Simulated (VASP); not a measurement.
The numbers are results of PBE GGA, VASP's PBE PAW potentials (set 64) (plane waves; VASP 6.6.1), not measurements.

VASP input:

### INCAR
```
ALGO  =  Normal
DIPOL  =  0.5 0.5 0.492
EDIFF  =  1E-6
ENCUT  =  400
GGA  =  PE
IDIPOL  =  3
ISIF  =  2
ISMEAR  =  1
LASPH  =  T
LCHARG  =  F
LDIPOL  =  T
LMAXMIX  =  4
LREAL  =  Auto
LWAVE  =  F
NELM  =  100
PREC  =  Accurate
SIGMA  =  0.1
SYSTEM  =  PbTiO3
```

### POSCAR
```
PbTiO3
1
    3.9981870000     0.0000000000     0.0000000000
    0.0000000000     3.9981870000     0.0000000000
    0.0000000000     0.0000000000    25.9250000000
Ti Pb O
3 3 9
Direct
  0.5000000000   0.5000000000   0.3085820000
  0.5000000000   0.5000000000   0.4617160000
  0.5000000000   0.5000000000   0.6148510000
  0.0000000000   0.0000000000   0.3851490000
  0.0000000000   0.0000000000   0.5382840000
  0.0000000000   0.0000000000   0.6914180000
  0.0000000000   0.5000000000   0.3085820000
  0.5000000000   0.5000000000   0.3851490000
  0.5000000000   0.0000000000   0.3085820000
  0.0000000000   0.5000000000   0.4617160000
  0.5000000000   0.5000000000   0.5382840000
  0.5000000000   0.0000000000   0.4617160000
  0.0000000000   0.5000000000   0.6148510000
  0.5000000000   0.5000000000   0.6914180000
  0.5000000000   0.0000000000   0.6148510000
```

**KPOINTS**
```
Automatic mesh
0
G
 7 7 1
```

POTCAR, in this order: Ti_sv Pb_d O (PBE.64 set). Program: vasp_std.

The run wrote:

### OSZICAR
```
       N       E                     dE             d eps       ncg     rms          rms(c)
DAV:   1     0.170067585842E+04    0.17007E+04   -0.57649E+04  1652   0.143E+03
DAV:   2     0.201208508462E+03   -0.14995E+04   -0.14335E+04  1746   0.469E+02
DAV:   3    -0.120783053895E+03   -0.32199E+03   -0.31656E+03  2299   0.231E+02
DAV:   4    -0.143710207601E+03   -0.22927E+02   -0.22857E+02  2424   0.647E+01
DAV:   5    -0.145842847767E+03   -0.21326E+01   -0.21317E+01  2752   0.138E+01    0.398E+01
DAV:   6    -0.112516911569E+03    0.33326E+02   -0.21947E+02  2305   0.718E+01    0.207E+01
DAV:   7    -0.113148125146E+03   -0.63121E+00   -0.84597E+01  2384   0.540E+01    0.123E+01
DAV:   8    -0.112116083817E+03    0.10320E+01   -0.11202E+01  2274   0.157E+01    0.758E+00
DAV:   9    -0.111836356510E+03    0.27973E+00   -0.94764E+00  2432   0.148E+01    0.698E+00
DAV:  10    -0.111613668381E+03    0.22269E+00   -0.25865E+00  2441   0.831E+00    0.449E+00
DAV:  11    -0.111469495395E+03    0.14417E+00   -0.56778E-01  2307   0.320E+00    0.253E+00
DAV:  12    -0.111407394804E+03    0.62101E-01   -0.20069E-01  2306   0.314E+00    0.858E-01
DAV:  13    -0.111403650510E+03    0.37443E-02   -0.89005E-02  2512   0.191E+00    0.357E-01
DAV:  14    -0.111403310061E+03    0.34045E-03   -0.18892E-02  2104   0.708E-01    0.335E-01
DAV:  15    -0.111402805743E+03    0.50432E-03   -0.87342E-03  2320   0.419E-01    0.281E-01
DAV:  16    -0.111401485712E+03    0.13200E-02   -0.40638E-03  2464   0.406E-01    0.750E-02
DAV:  17    -0.111401703611E+03   -0.21790E-03   -0.36406E-03  2376   0.270E-01    0.115E-01
DAV:  18    -0.111401828498E+03   -0.12489E-03   -0.86892E-04  2299   0.194E-01    0.390E-02
DAV:  19    -0.111402259455E+03   -0.43096E-03   -0.46867E-04  2153   0.933E-02    0.321E-02
DAV:  20    -0.111402532252E+03   -0.27280E-03   -0.15860E-04  2220   0.592E-02    0.156E-02
DAV:  21    -0.111402573814E+03   -0.41562E-04   -0.74766E-05  2241   0.321E-02    0.890E-03
DAV:  22    -0.111402649680E+03   -0.75866E-04   -0.14474E-05  2032   0.163E-02    0.844E-03
DAV:  23    -0.111402811016E+03   -0.16134E-03   -0.12654E-05  1463   0.144E-02    0.555E-03
DAV:  24    -0.111402918006E+03   -0.10699E-03   -0.11400E-05  1746   0.137E-02    0.346E-03
DAV:  25    -0.111403007095E+03   -0.89089E-04   -0.72873E-06  1580   0.936E-03    0.162E-03
DAV:  26    -0.111403059757E+03   -0.52661E-04   -0.45645E-06  1571   0.528E-03    0.199E-03
DAV:  27    -0.111403074937E+03   -0.15180E-04   -0.92711E-07  1376   0.512E-03    0.639E-04
DAV:  28    -0.111403086747E+03   -0.11810E-04   -0.91445E-07  1326   0.277E-03    0.605E-04
DAV:  29    -0.111403091751E+03   -0.50044E-05   -0.30441E-07  1225   0.223E-03    0.575E-04
DAV:  30    -0.111403093907E+03   -0.21557E-05   -0.22182E-07  1170   0.171E-03    0.265E-04
DAV:  31    -0.111403094217E+03   -0.31058E-06   -0.11309E-07  1147   0.139E-03
   1 F= -.11140309E+03 E0= -.11140325E+03  d E =0.473308E-03
```

### OUTCAR
```
------------------------ aborting loop because EDIFF is reached ----------------------------------------
  FORCE on cell =-STRESS in cart. coord.  units (eV):
  Direction    XX          YY          ZZ          XY          YZ          ZX
  --------------------------------------------------------------------------------------
  Total      -15.9758335    -15.9758335    -12.0520332      0.0000000      0.0000000      0.0000000
  in kB      -61.7631075    -61.7631075    -46.5935638      0.0000000      0.0000000      0.0000000
  external PRESSURE =     -56.7065929 kB  Pullay stress =       0.0000000 kB
  volume of cell :      414.42
      direct lattice vectors                 reciprocal lattice vectors
     3.998187000  0.000000000  0.000000000     0.250113364  0.000000000  0.000000000
     0.000000000  3.998187000  0.000000000     0.000000000  0.250113364  0.000000000
     0.000000000  0.000000000 25.925000000     0.000000000  0.000000000  0.038572806
 POSITION                                       TOTAL-FORCE (eV/Angst)
 -----------------------------------------------------------------------------------
      1.99909      1.99909      7.99999        -0.000000      0.000000      2.563590
      1.99909      1.99909     11.96999        -0.000000      0.000000      0.252189
      1.99909      1.99909     15.94001        -0.000000     -0.000000      1.349211
      0.00000      0.00000      9.98499        -0.000000     -0.000000     -0.768448
      0.00000      0.00000     13.95501        -0.000000     -0.000000     -0.186696
      0.00000      0.00000     17.92501         0.000000     -0.000000     -0.839920
      0.00000      1.99909      7.99999        -0.000000     -0.000000     -0.457512
      1.99909      1.99909      9.98499        -0.000000      0.000000     -0.921849
      1.99909      0.00000      7.99999        -0.000000     -0.000000     -0.457512
      0.00000      1.99909     11.96999         0.000000     -0.000000      0.063824
      1.99909      1.99909     13.95501        -0.000000      0.000000     -0.395837
      1.99909      0.00000     11.96999         0.000000     -0.000000      0.063824
      0.00000      1.99909     15.94001        -0.000000     -0.000000      0.127143
      1.99909      1.99909     17.92501        -0.000000     -0.000000     -0.519147
      1.99909      0.00000     15.94001        -0.000000     -0.000000      0.127143
 -----------------------------------------------------------------------------------
    total drift:                                0.000000      0.000000     -0.001985
  FREE ENERGIE OF THE ION-ELECTRON SYSTEM (eV)
  ---------------------------------------------------
  free  energy   TOTEN  =      -111.4030942174 eV

  energy  without entropy=     -111.4035675253  energy(sigma->0) =     -111.40325199
```
(Selected blocks of OUTCAR.)

OUTCAR:
```
 val. band max:        0.4983189941   @ k =   0.4286   0.4286   0.0000

 cond. band min:       1.7192968448   @ k =   0.0000   0.0000   0.0000


 Fermi energy:         0.5825071359

 k-point     1 :       0.0000    0.0000    0.0000
  band No.  band energies     occupation
      1     -56.9475      2.00000
      2     -56.8886      2.00000
      3     -56.7641      2.00000
      4     -33.3517      2.00000
      5     -33.1469      2.00000
      6     -33.0974      2.00000
      7     -33.0974      2.00000
      8     -33.0460      2.00000
      9     -33.0460      2.00000
     10     -33.0170      2.00000
     11     -33.0170      2.00000
     12     -32.9468      2.00000
     13     -17.5746      2.00000
     14     -17.3419      2.00000
     15     -16.8268      2.00000
     16     -16.7119      2.00000
     17     -16.5980      2.00000
     18     -16.5089      2.00000
     19     -16.4139      2.00000
     20     -16.3634      2.00000
     21     -16.2214      2.00000
     22     -16.2214      2.00000
     23     -16.0970      2.00000
     24     -16.0954      2.00000
     25     -15.9336      2.00000
     26     -15.5686      2.00000
     27     -15.5686      2.00000
     28     -15.5452      2.00000
     29     -15.5097      2.00000
     30     -15.4662      2.00000
     31     -15.3991      2.00000
     32     -15.3373      2.00000
     33     -15.3275      2.00000
     34     -15.3275      2.00000
     35     -15.2509      2.00000
     36     -15.1790      2.00000
     37      -7.0653      2.00000
     38      -6.6266      2.00000
     39      -6.0870      2.00000
     40      -4.0794      2.00000
     41      -3.5421      2.00000
     42      -3.5421      2.00000
     43      -3.5366      2.00000
     44      -3.2321      2.00000
     45      -3.2321      2.00000
     46      -2.7333      2.00000
     47      -2.7333      2.00000
     48      -2.5589      2.00000
     49      -2.0515      2.00000
     50      -2.0515      2.00000
     51      -1.5661      2.00000
...
```

At this cut-off the stress carries a Pulay error, which pulls relaxed volumes low. The cell holds a wide vacuum, so values per volume refer to the whole cell. Unless said otherwise, spin-orbit coupling is left out, though it shifts the bands of the heavy elements here.

The cell is a sheet with vacuum, built from a generated structure.
